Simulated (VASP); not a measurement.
Data:

```yaml
crystal:
  lattice:
    - [0.00000, 2.72052, 2.72052]
    - [2.72052, 0.00000, 2.72052]
    - [2.72052, 2.72052, 0.00000]
  atoms:
    - { symbol: Zn, position: [0.00000, 0.00000, 0.00000] }
    - { symbol: S, position: [0.25000, 0.25000, 0.25000] }
```

These are PBE GGA, VASP's PBE PAW potentials (set 64) (plane waves; VASP) values and carry that method's errors. Run with 480 eV cut-off, 8×8×8 Γ-centred mesh, Gaussian smearing of 0.050 eV, potentials Zn S.

Stress in GPa, positive for a compressed cell; the cube axes lie along x, y and z, and the ions stay on their sites.

```tsv
strain	σxx	σyy	σzz
none	0.22	0.22	0.22
εxx = +2.0 %, εyy = +2.0 %, εzz = +2.0 %	-3.46	-3.46	-3.46
εyy = +2.0 %, εzz = +2.0 %	-1.81	-2.62	-2.62
εxx = +1.5 %	-1.22	-0.59	-0.59
εxx = +0.5 %, εyy = +0.5 %	-0.54	-0.54	-0.33
```

Task: Fit C11 and C12 to these rows, and predict the stress for εzz = -3.0 %.

Result: Least squares on Δσ_i = −C11 ε_i − C12 (ε_j + ε_k) over all components shown gives C11 = 90 GPa and C12 = 49 GPa, and so σxx, σyy, σzz = 1.69, 1.69, 2.92 GPa. The run gave 2.11, 2.11, 3.25 GPa; the difference holds the non-linear terms and numerical noise.

Left out are shears, moved atoms, failed runs and, from the fit, strains over 2.5 %.

The compound is ZnS in the zinc blende structure.
